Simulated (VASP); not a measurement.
# SrZrBr6 (P1) in VASP: single point with PBEsol

Aim: the single point of SrZrBr6 with PBEsol.

All numbers are computed with VASP 6.6.1; they aren't measurements. Logs are shortened: lines on timing, memory, paths and dates and some standing lists are left out, and cuts for length are marked.

### 1 The cell of the first run

The typed cell holds 8 atoms: a = 3.875 Å, b = 6.584 Å, c = 9.143 Å, α = 90.00°, β = 90.00°, γ = 107.05°.

### 2 Single point, PBEsol

File INCAR:

```
SYSTEM = SrZrBr6
PREC = Accurate ; ENCUT = 520
EDIFF = 1E-7 ; ISMEAR = -1
SIGMA = 0.05 ; LREAL = .False.
LASPH = .True. ; NELM = 60
ALGO = Normal ; ISIF = 2
LWAVE = .False. ; LCHARG = .False.
GGA = PS ; NBANDS = 42
```

File KPOINTS:

```
Automatic mesh
0
Gamma
  4 4 2
  0 0 0
```

File POSCAR:

```
SrZrBr6
1.0
    3.8054900250     -0.7310403470      0.0069566810
   -0.7086890965      6.5457570009     -0.0072336176
   -0.0150548635      0.0091404933      9.1428809612
Sr Br Zr
1 6 1
Direct
    0.5066243519      0.7593289991      0.5012005787
    0.3440093000      0.4331047702      0.0012153387
    0.1816067049      0.1104120266      0.5011953189
   -0.1007767225      0.5438605828      0.2839461011
    0.6011986319     -0.0508021636      0.8334786523
    0.6011969885     -0.0507939408      0.1688982463
   -0.1007818820      0.5438512999      0.7184678433
   -0.0059281489     -0.2657549085      0.0011997328
```

Potentials or basis: VASP PAW PBE potentials, release 64 (Sr_sv, Br, Zr_sv).

Started as:

```bash
$ cat potpaw_PBE.64/Sr_sv/POTCAR potpaw_PBE.64/Br/POTCAR potpaw_PBE.64/Zr_sv/POTCAR > POTCAR
$ mpirun -np 1 vasp_std > vasp.out
```

OUTCAR:

```text
SYSTEM = SrZrBr6
   PREC = Accurate
   ENCUT = 520
   EDIFF = 1E-7
   ISMEAR = -1
   LREAL = .False.
   LASPH = .True.
   NELM = 60
   ISIF = 2
   GGA = PS

 ion  position               nearest neighbor table
   1  0.507  0.759  0.501-   3 2.94   3 2.94   7 3.09   4 3.09   4 3.09   7 3.09   5 3.26   6 3.26

   2  0.344  0.433  0.001-   8 2.71   8 2.71
   3  0.182  0.110  0.501-   1 2.94   1 2.94
   4  0.899  0.544  0.284-   8 2.85   1 3.09   1 3.09
   5  0.601  0.949  0.833-   8 2.82   8 2.82   1 3.26
   6  0.601  0.949  0.169-   8 2.82   8 2.82   1 3.26
   7  0.899  0.544  0.718-   8 2.85   1 3.09   1 3.09
   8  0.994  0.734  0.001-   2 2.71   2 2.71   5 2.82   6 2.82   6 2.82   5 2.82   4 2.85   7 2.85

  LATTYP: Found a triclinic cell.
 ALAT       =     8.5632817394
 B/A-ratio  =     0.4525224373
 C/A-ratio  =     1.0676862216
 COS(alpha) =     0.0000104178
 COS(beta)  =     0.0000604606
 COS(gamma) =     0.6780019609

  Lattice vectors:

 A1 = (  -4.5141791215,   7.2767973479,  -0.0141902986)
 A2 = (  -3.8054900250,   0.7310403470,  -0.0069566810)
 A3 = (  -0.0150548635,   0.0091404933,   9.1428809612)

Analysis of symmetry for initial positions (statically):
=====================================================================
 Subroutine PRICEL returns:
 Original cell was already a primitive cell.

 Routine SETGRP: Setting up the symmetry group for a
 triclinic supercell.

 Subroutine GETGRP returns: Found  1 space group operations
 (whereof  1 operations were pure point group operations)
 out of a pool of  2 trial point group operations.

The static configuration has the point symmetry C_1 .

Analysis of symmetry for dynamics (positions and initial velocities):
=====================================================================
 Subroutine PRICEL returns:
 Original cell was already a primitive cell.

 Routine SETGRP: Setting up the symmetry group for a
 triclinic supercell.

 Subroutine GETGRP returns: Found  1 space group operations
 (whereof  1 operations were pure point group operations)
 out of a pool of  2 trial point group operations.

The dynamic configuration has the point symmetry C_1 .

 Subroutine INISYM returns: Found  1 space group operations
 (whereof  1 operations are pure point group operations),
 and found     1 'primitive' translations

----------------------------------------------------------------------------------------

                                     Primitive cell

  volume of cell :     223.0115

  direct lattice vectors                    reciprocal lattice vectors
     3.805490025 -0.731040347  0.006956681     0.268358976  0.029054862  0.000412838
    -0.708689097  6.545757001 -0.007233618     0.029971001  0.156015469 -0.000106624
    -0.015054863  0.009140493  9.142880961    -0.000180478  0.000101328  0.109374317

  length of vectors
     3.875077124  6.584013007  9.142897925     0.269927574  0.158868181  0.109374512

  position of ions in fractional coordinates (direct lattice)
     0.506624352  0.759328999  0.501200579
     0.344009300  0.433104770  0.001215339
     0.181606705  0.110412027  0.501195319
     0.899223277  0.543860583  0.283946101
     0.601198632  0.949197836  0.833478652
     0.601196988  0.949206059  0.168898246
     0.899218118  0.543851300  0.718467843
     0.994071851  0.734245092  0.001199733

  ion indices of the primitive-cell ions
   primitive index   ion index
                 1           1
                 2           2
                 3           3
                 4           4
                 5           5
                 6           6
                 7           7
                 8           8

----------------------------------------------------------------------------------------

 KPOINTS: Automatic mesh

Automatic generation of k-mesh.
 Grid dimensions read from file:
 generate k-points for:    4    4    2

 Generating k-lattice:

  Cartesian coordinates                     Fractional coordinates (reciprocal lattice)
     0.067089744  0.007263715  0.000103210     0.250000000  0.000000000 -0.000000000
     0.007492750  0.039003867 -0.000026656    -0.000000000  0.250000000  0.000000000
    -0.000090239  0.000050664  0.054687158     0.000000000  0.000000000  0.500000000

  Length of vectors
     0.067481893  0.039717045  0.054687256

  Shift w.r.t. Gamma in fractional coordinates (k-lattice)
     0.000000000  0.000000000  0.000000000

 Subroutine IBZKPT returns following result:
 ===========================================

 Found     20 irreducible k-points:

 Following reciprocal coordinates:
            Coordinates               Weight
  0.000000  0.000000  0.000000      1.000000
  0.250000  0.000000 -0.000000      2.000000
  0.500000  0.000000 -0.000000      1.000000
  0.000000  0.250000  0.000000      2.000000
  0.250000  0.250000 -0.000000      2.000000
  0.500000  0.250000 -0.000000      2.000000
[... 12 lines left out ...]
  0.250000  0.500000  0.500000      2.000000
  0.500000  0.500000  0.500000      1.000000
   k-points           NKPTS =     20   k-points in BZ     NKDIM =     20   number of bands    NBANDS=     42
   number of dos      NEDOS =    301   number of ions     NIONS =      8
   total plane-waves  NPLWV = 105000
   dimension x,y,z NGX =    30 NGY =   50 NGZ =   70
   dimension x,y,z NGXF=    60 NGYF=  100 NGZF=  140
   ions per type =               1   6   1
   NGX,Y,Z   is equivalent  to a cutoff of  12.87, 12.62, 12.73 a.u.
   NGXF,Y,Z  is equivalent  to a cutoff of  25.74, 25.25, 25.46 a.u.
 SYSTEM =  SrZrBr6
   PREC   = accura    normal or accurate (medium, high low for compatibility)
   ISTART =      0    job   : 0-new  1-cont  2-samecut
   ICHARG =      2    charge: 1-file 2-atom 10-const
   ISPIN  =      1    spin polarized calculation?
   LNONCOLLINEAR =      F non collinear calculations
   LSORBIT =      F    spin-orbit coupling
   LASPH  =      T    aspherical Exc in radial PAW
   ENCUT  =  520.0 eV  38.22 Ry    6.18 a.u.   7.21 12.24 17.00*2*pi/ulx,y,z
   NELM   =     60;   NELMIN=  2; NELMDL= -5     # of ELM steps
   EDIFF  = 0.1E-06   stopping-criterion for ELM
   LREAL  =      F    real-space projection
   EDIFFG = 0.1E-05   stopping-criterion for IOM
   NSW    =      0    number of steps for IOM
   IBRION =     -1    ionic relax: 0-MD 1-quasi-New 2-CG
   NFREE  =      0    steps in history (QN), initial steepest desc. (CG)
   ISIF   =      2    stress and relaxation
   ISYM   =      2    0-nonsym 1-usesym 2-fastsym
   POTIM  = 0.5000    time-step for ionic-motion
   TEBEG  =    0.0;   TEEND  =   0.0 temperature during run
   PSTRESS=    0.0 pullay stress
   NELECT =      64.0000    total number of electrons
   NUPDOWN=      -1.0000    fix difference up-down
   EMIN   =  10.00;   EMAX   =-10.00  energy-range for DOS
   EFERMI =   0.00;   METHOD = LEGACY
   ISMEAR =    -1;   SIGMA  =   0.05  broadening in eV -4-tet -1-fermi 0-gaus
   EFERMI_NEDOS =   21; number of points for ismear=-14 and -15
   IALGO  =     38    algorithm
   IMIX   =      4    mixing-type and parameters
     AMIX     =   0.40;   BMIX     =  1.00
     AMIX_MAG =   1.60;   BMIX_MAG =  1.00
  volume/ion in A,a.u.               =      27.88       188.12
  Fermi-wavevector in a.u.,A,eV,Ry     =   1.079839  2.040600 15.865108  1.166053
  Thomas-Fermi vector in A             =   2.215815
   LORBIT       =      0    0 simple, 1 ext, 2 COOP (PROOUT), +10 PAW based schemes
   GGA     = PS    functional components
   LHFCALC =     F    Hartree Fock is set to
   AEXX    =    0.0000 exact exchange contribution
   IVDW    =     0    specifies the selected vdW correction
   LEPSILON=     F    determine dielectric tensor
   LRPA    =     F    only Hartree local field effects (RPA)
 non-spin polarized calculation
  energy-cutoff  :      520.00
  volume of cell :      223.01
 maximum number of plane-waves:      6030
 NGX is ok and might be reduce to    30
   NGX = 15   NGY = 25   NGZ = 33

 number of electron      63.9999998 magnetization

 Free energy of the ion-electron system (eV)
  ---------------------------------------------------
  ext. energy  EPLUGINS =         0.00000000
  ---------------------------------------------------
  free energy    TOTEN  =       -34.37789532 eV

  energy without entropy =      -34.37788950  energy(sigma->0) =      -34.37789241

 E-fermi :   2.4738     XC(G=0):  -9.1568

 val. band max:        1.9388186610   @ k =   0.0000   0.0000   0.0000
 cond. band min:       2.9941219138   @ k =   0.0000   0.5000   0.0000
 fundamental gap:      1.0553032528
 Fermi energy:         2.4738222128

 k-point     1 :       0.0000    0.0000    0.0000
  band No.  band energies     occupation
      1     -47.9587      2.00000
      2     -31.4094      2.00000
      3     -26.0212      2.00000
      4     -25.9198      2.00000
      5     -25.8542      2.00000
      6     -13.7414      2.00000
[... 34 lines left out ...]
     41       7.9447      0.00000
     42       8.0621      0.00000

 k-point     2 :       0.2500    0.0000   -0.0000
  band No.  band energies     occupation
      1     -47.9564      2.00000
      2     -31.3992      2.00000
      3     -26.0103      2.00000
      4     -25.9746      2.00000
      5     -25.8470      2.00000
      6     -13.6776      2.00000
[... 34 lines left out ...]
     41       8.4806      0.00000
     42       8.6665      0.00000

 k-point     3 :       0.5000    0.0000   -0.0000
  band No.  band energies     occupation
      1     -47.9542      2.00000
      2     -31.3888      2.00000
      3     -26.0286      2.00000
      4     -25.9994      2.00000
      5     -25.8398      2.00000
      6     -13.9037      2.00000
[... 34 lines left out ...]
     41       8.3631      0.00000
     42       8.7825      0.00000

 k-point     4 :       0.0000    0.2500    0.0000
  band No.  band energies     occupation
      1     -47.9587      2.00000
      2     -31.4094      2.00000
      3     -26.0213      2.00000
      4     -25.9198      2.00000
      5     -25.8542      2.00000
      6     -13.7381      2.00000
[... 664 lines left out ...]
     41       8.0881      0.00000
     42       8.8749      0.00000

 k-point    19 :       0.2500    0.5000    0.5000
  band No.  band energies     occupation
      1     -47.9564      2.00000
      2     -31.3991      2.00000
      3     -26.0104      2.00000
      4     -25.9746      2.00000
      5     -25.8470      2.00000
      6     -13.6850      2.00000
[... 34 lines left out ...]
     41       8.2864      0.00000
     42       9.0186      0.00000

 k-point    20 :       0.5000    0.5000    0.5000
  band No.  band energies     occupation
      1     -47.9542      2.00000
      2     -31.3888      2.00000
      3     -26.0286      2.00000
      4     -25.9994      2.00000
      5     -25.8398      2.00000
      6     -13.9018      2.00000
[... 34 lines left out ...]
     41       8.6192      0.00000
     42       8.7168      0.00000

------------------------ aborting loop because EDIFF is reached ----------------------------------------

  FORCE on cell =-STRESS in cart. coord.  units (eV):
  Direction    XX          YY          ZZ          XY          YZ          ZX
  --------------------------------------------------------------------------------------
  -------------------------------------------------------------------------------------
  Total        0.1646332      0.1577568      0.1381914     -0.0100227     -0.0006350      0.0002742
  in kB        1.1827710      1.1333692      0.9928059     -0.0720059     -0.0045621      0.0019700
  external PRESSURE =       1.1029820 kB  Pullay stress =       0.0000000 kB

 VOLUME and BASIS-vectors are now :
 -----------------------------------------------------------------------------
  energy-cutoff  :      520.00
  volume of cell :      223.01
      direct lattice vectors                 reciprocal lattice vectors
     3.805490025 -0.731040347  0.006956681     0.268358976  0.029054862  0.000412838
    -0.708689097  6.545757001 -0.007233618     0.029971001  0.156015469 -0.000106624
    -0.015054863  0.009140493  9.142880961    -0.000180478  0.000101328  0.109374317

 POSITION                                       TOTAL-FORCE (eV/Angst)
 -----------------------------------------------------------------------------------
      1.38228      4.60460      4.58045        -0.002875     -0.014696     -0.000106
      1.00217      2.58353      0.01037        -0.003120     -0.014373     -0.000074
      0.60531      0.59455      4.58283         0.005906      0.029134     -0.000134
      3.03228      2.90521      2.59841        -0.002519     -0.012615     -0.007037
      1.60262      5.78134      7.61771         0.002116      0.009982     -0.003621
      1.61261      5.77532      1.54153         0.002142      0.009960      0.003823
      3.02573      2.90912      6.57119        -0.002568     -0.012616      0.007252
      3.26256      4.07949      0.01257         0.000917      0.005225     -0.000104
 -----------------------------------------------------------------------------------
    total drift:                                0.000010      0.000044      0.000188

  FREE ENERGIE OF THE ION-ELECTRON SYSTEM (eV)
  ---------------------------------------------------
  free  energy   TOTEN  =       -34.3778953204 eV

  energy  without entropy=      -34.3778894989  energy(sigma->0) =      -34.37789241
```

It took 4.1 min on 1 thread of Intel Xeon Platinum 8259CL at 2.50GHz (Skylake/Cascade Lake), shared host; peak memory 0.42 GiB.

Results:

```yaml
Free_energy: -34.3779 eV
Pressure: 0.1 GPa
Largest_force: 0.030 eV/Å
Band_gap_on_the_k_mesh: 1.06 eV (least direct gap 1.17 eV)
```

Forces on the atoms (eV/Å):
```
Sr  -0.003 -0.015  0.000
Br  -0.003 -0.014  0.000
Br   0.006  0.029  0.000
Br  -0.003 -0.013 -0.007
Br   0.002  0.010 -0.004
Br   0.002  0.010  0.004
Br  -0.003 -0.013  0.007
Zr   0.001  0.005  0.000
```

Levels at points of the mesh, in eV from the valence-band top:
| k point | band 30 | band 31 | band 32 | band 33 | band 34 | band 35 |
| --- | --- | --- | --- | --- | --- | --- |
| (0.00, 0.00, 0.00) | -0.39 | -0.03 | 0.00 | 1.17 | 2.17 | 2.44 |
| (0.50, 0.00, 0.00) | -0.87 | -0.78 | -0.40 | 1.84 | 2.54 | 2.92 |
| (0.00, 0.50, 0.00) | -0.34 | -0.17 | -0.17 | 1.06 | 2.31 | 2.34 |
| (0.50, 0.50, 0.00) | -0.87 | -0.78 | -0.40 | 1.84 | 2.54 | 2.92 |
| (0.00, 0.00, 0.50) | -0.59 | -0.21 | -0.06 | 1.22 | 1.94 | 2.50 |
| (0.50, 0.00, 0.50) | -1.07 | -0.43 | -0.39 | 1.85 | 2.69 | 2.74 |
| (0.00, 0.50, 0.50) | -0.51 | -0.47 | -0.17 | 1.11 | 2.11 | 2.50 |
| (0.50, 0.50, 0.50) | -1.07 | -0.43 | -0.39 | 1.85 | 2.69 | 2.73 |

Caveat: the k points lie up to 0.42 Å⁻¹ apart; the PAW data sets were made with another functional, which shifts forces and pressure a little.
